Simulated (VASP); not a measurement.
Output of a VASP run:

OUTCAR:
```
 ion  position               nearest neighbor table
   1  0.949  0.000  0.716-   9 2.64  10 2.65  10 2.65   2 3.80   2 3.80
   2  0.510  0.500  0.674-  10 2.66   9 2.72   9 2.72  12 2.82   1 3.80   1 3.80
   3  0.000  0.000  0.596-  11 2.68  12 2.71  12 2.71   9 2.79
   4  0.509  0.500  0.536-  12 2.69  11 2.72  11 2.72  14 2.75
   5  0.009  0.000  0.464-  13 2.69  14 2.72  14 2.72  11 2.75
   6  0.500  0.500  0.404-  14 2.68  13 2.71  13 2.71  16 2.79
   7  0.010  0.000  0.326-  15 2.66  16 2.72  16 2.72  13 2.82   8 3.80   8 3.80
   8  0.449  0.500  0.284-  16 2.64  15 2.65  15 2.65   7 3.80   7 3.80
   9  0.264  0.000  0.664-   1 2.64   2 2.72   2 2.72   3 2.79
  10  0.754  0.500  0.740-   1 2.65   1 2.65   2 2.66
  11  0.259  0.000  0.532-   3 2.68   4 2.72   4 2.72   5 2.75
  12  0.754  0.500  0.603-   4 2.69   3 2.71   3 2.71   2 2.82
  13  0.254  0.000  0.397-   5 2.69   6 2.71   6 2.71   7 2.82
  14  0.759  0.500  0.468-   6 2.68   5 2.72   5 2.72   4 2.75
  15  0.254  0.000  0.260-   8 2.65   8 2.65   7 2.66
  16  0.764  0.500  0.336-   8 2.64   7 2.72   7 2.72   6 2.79
  LATTYP: Found a simple orthorhombic cell.
 ALAT       =     4.4338751894
 B/A-ratio  =     1.4142136379
 C/A-ratio  =     7.4890141419
 Subroutine PRICEL returns:
 Original cell was already a primitive cell.
 Subroutine GETGRP returns: Found  4 space group operations
The static configuration has the point symmetry C_1h.
 The point group associated with its full space group is C_2v.
The dynamic configuration has the point symmetry C_1h.
 Subroutine INISYM returns: Found  4 space group operations
 Subroutine IBZKPT returns following result:
 Found      6 irreducible k-points:

 Following reciprocal coordinates:
            Coordinates               Weight
  0.000000  0.000000  0.000000      1.000000
  0.333333  0.000000  0.000000      2.000000
  0.000000  0.200000  0.000000      2.000000
  0.333333  0.200000  0.000000      4.000000
  0.000000  0.400000  0.000000      2.000000
  0.333333  0.400000  0.000000      4.000000
   k-points           NKPTS =      6   k-points in BZ     NKDIM =      6   number of bands    NBANDS=     86
   number of dos      NEDOS =    301   number of ions     NIONS =     16
   total plane-waves  NPLWV = 124416
   dimension x,y,z NGX =    32 NGY =   24 NGZ =  162
   dimension x,y,z NGXF=    64 NGYF=   48 NGZF=  324
   ions per type =               8   8
   PREC   = normal    normal or accurate (medium, high low for compatibility)
   ISTART =      1    job   : 0-new  1-cont  2-samecut
   ICHARG =      0    charge: 1-file 2-atom 10-const
   ISPIN  =      1    spin polarized calculation?
   LNONCOLLINEAR =      F non collinear calculations
   LSORBIT =      F    spin-orbit coupling
   INIWAV =      1    electr: 0-lowe 1-rand  2-diag
   ENCUT  =  400.0 eV  29.40 Ry    5.42 a.u.  10.23  7.23 54.15*2*pi/ulx,y,z
   NELM   =    100;   NELMIN=  4; NELMDL=  0     # of ELM steps
   EDIFF  = 0.1E-05   stopping-criterion for ELM
   LREAL  =      F    real-space projection
   NLSPLINE    = F    spline interpolate recip. space projectors
   LMAXMIX     =    6 max onsite mixed and CHGCAR
   VOSKOWN=      0    Vosko Wilk Nusair interpolation
   EDIFFG = 0.1E-04   stopping-criterion for IOM
   NSW    =      0    number of steps for IOM
   NBLOCK =      1;   KBLOCK =      1    inner block; outer block
   IBRION =     -1    ionic relax: 0-MD 1-quasi-New 2-CG
   NFREE  =      0    steps in history (QN), initial steepest desc. (CG)
   ISIF   =      2    stress and relaxation
   ISYM   =      2    0-nonsym 1-usesym 2-fastsym
   TEIN   =    0.0    initial temperature
   TEBEG  =    0.0;   TEEND  =   0.0 temperature during run
   SMASS  =  -3.00    Nose mass-parameter (am)
   PSTRESS=    0.0 pullay stress
   NELECT =     144.0000    total number of electrons
   EFERMI =   0.00;   METHOD = LEGACY
   ISMEAR =     0;   SIGMA  =   0.05  broadening in eV -4-tet -1-fermi 0-gaus
   IALGO  =     38    algorithm
   LDIAG  =      T    sub-space diagonalisation (order eigenvalues)
   IMIX   =      4    mixing-type and parameters
     AMIX     =   0.40;   BMIX     =  1.00
     AMIX_MAG =   1.60;   BMIX_MAG =  1.00
     AMIN     =   0.10
   GGA     = PE    functional components
...
```

File OSZICAR:
```
       N       E                     dE             d eps       ncg     rms          rms(c)
DAV:   1    -0.322180637217E+02   -0.32218E+02   -0.32808E-05  1216   0.427E-02    0.104E-02
DAV:   2    -0.322180574536E+02    0.62682E-05   -0.12017E-05  1196   0.348E-02    0.447E-03
DAV:   3    -0.322180569261E+02    0.52748E-06   -0.29902E-06   848   0.633E-03    0.346E-03
DAV:   4    -0.322180568834E+02    0.42650E-07   -0.70101E-07   588   0.357E-03
   1 F= -.32218057E+02 E0= -.32216915E+02  d E =-.228291E-02
```

File OUTCAR:
```
------------------------ aborting loop because EDIFF is reached ----------------------------------------
  FORCE on cell =-STRESS in cart. coord.  units (eV):
  Direction    XX          YY          ZZ          XY          YZ          ZX
  --------------------------------------------------------------------------------------
  Total       -0.6631685     -1.9515599     -0.1919072      0.0000000      0.0000000      0.0000000
  in kB       -1.1509181     -3.3869002     -0.3330518      0.0000000      0.0000000      0.0000000
  external PRESSURE =      -1.6236234 kB  Pullay stress =       0.0000000 kB
  volume of cell :      923.19
      direct lattice vectors                 reciprocal lattice vectors
     6.270446762  0.000000000  0.000000000     0.159478270  0.000000000  0.000000000
     0.000000000  4.433875189  0.000000000     0.000000000  0.225536344  0.000000000
     0.000000000  0.000000000 33.205353997     0.000000000  0.000000000  0.030115625
 POSITION                                       TOTAL-FORCE (eV/Angst)
 -----------------------------------------------------------------------------------
      5.95136      0.00000     23.78887         0.004940      0.000000      0.007379
      3.19949      2.21694     22.38720        -0.020407      0.000000      0.010710
      0.00163      0.00000     19.78906        -0.005947      0.000000     -0.009599
      3.19268      2.21694     17.80781        -0.011675      0.000000      0.002611
      0.05746      0.00000     15.39754        -0.011675      0.000000     -0.002611
      3.13685      2.21694     13.41630        -0.005947      0.000000      0.009599
      0.06426      0.00000     10.81815        -0.020407      0.000000     -0.010710
      2.81613      2.21694      9.41648         0.004940      0.000000     -0.007379
      1.65673      0.00000     22.03706         0.014973      0.000000      0.009767
      4.72877      2.21694     24.56678         0.009606      0.000000     -0.015091
      1.62170      0.00000     17.65468         0.010215      0.000000     -0.013243
      4.72943      2.21694     20.01561        -0.001706      0.000000      0.004305
      1.59420      0.00000     13.18975        -0.001706      0.000000     -0.004305
      4.75693      2.21694     15.55067         0.010215      0.000000      0.013243
      1.59355      0.00000      8.63857         0.009606      0.000000      0.015091
      4.79195      2.21694     11.16830         0.014973      0.000000     -0.009767
 -----------------------------------------------------------------------------------
    total drift:                                0.003534      0.000000     -0.000008
  FREE ENERGIE OF THE ION-ELECTRON SYSTEM (eV)
  ---------------------------------------------------
  free  energy   TOTEN  =       -32.2180568834 eV

  energy  without entropy=      -32.2157739700  energy(sigma->0) =      -32.21691543

 total charge

# of ion       s       p       d       tot
------------------------------------------
    1        0.753   0.321   9.372  10.446
    2        0.704   0.341   9.386  10.432
    3        0.703   0.344   9.388  10.435
    4        0.701   0.344   9.389  10.434
    5        0.701   0.344   9.389  10.434
    6        0.703   0.344   9.388  10.435
    7        0.704   0.341   9.386  10.432
    8        0.753   0.321   9.372  10.446
    9        1.467   2.271   0.027   3.766
   10        1.476   2.246   0.026   3.748
   11        1.467   2.270   0.027   3.764
   12        1.468   2.266   0.026   3.760
   13        1.468   2.266   0.026   3.760
   14        1.467   2.270   0.027   3.764
   15        1.476   2.246   0.026   3.748
   16        1.467   2.271   0.027   3.766
--------------------------------------------------
tot         17.477  20.809  75.282 113.568
```
(Selected blocks of OUTCAR.)

**POSCAR**
```
HgSe(110) slab
1
    6.2704467616     0.0000000000     0.0000000000
    0.0000000000     4.4338751894     0.0000000000
    0.0000000000     0.0000000000    33.2053539968
Hg Se
8 8
Direct
  0.9491120502   0.0000000000   0.7164168268
  0.5102486953   0.5000000000   0.6742045990
  0.0002601346   0.0000000000   0.5959598564
  0.5091635672   0.5000000000   0.5362933324
  0.0091635672   0.0000000000   0.4637066676
  0.5002601346   0.5000000000   0.4040401436
  0.0102486953   0.0000000000   0.3257954010
  0.4491120502   0.5000000000   0.2835831732
  0.2642118993   0.0000000000   0.6636597408
  0.7541364556   0.5000000000   0.7398440480
  0.2586266414   0.0000000000   0.5316818049
  0.7542405564   0.5000000000   0.6027824991
  0.2542405564   0.0000000000   0.3972175009
  0.7586266414   0.5000000000   0.4683181951
  0.2541364556   0.0000000000   0.2601559520
  0.7642118993   0.5000000000   0.3363402592
```

Problem. Reconstruct the remaining input files.

Solution. Several could match; the one computed here: the input of the run itself, PBE GGA, plane waves, VASP's PBE PAW potentials (set 64).

### INCAR
```
SYSTEM = HgSe(110) slab
PREC = Normal
ENCUT = 400
EDIFF = 1E-6
NELM = 100
ALGO = Normal
LREAL = .FALSE.
LASPH = .TRUE.
ISMEAR = 0
SIGMA = 0.05
GGA = PE
LMAXMIX = 6
LWAVE = .FALSE.
LCHARG = .FALSE.
NELMIN = 4
LDIPOL = .TRUE.
IDIPOL = 3
DIPOL = 0.5 0.5 0.5
LVHAR = .TRUE.
LORBIT = 11
```

**KPOINTS**
```
Automatic mesh
0
Gamma
3 5 1
0 0 0
```

POTCAR, in this order: Hg Se (PBE.64 set). Program: vasp_std. Read from the step before: WAVECAR.

The cell is a thin slab with vacuum, built from HgSe (zinc blende): (110) face.
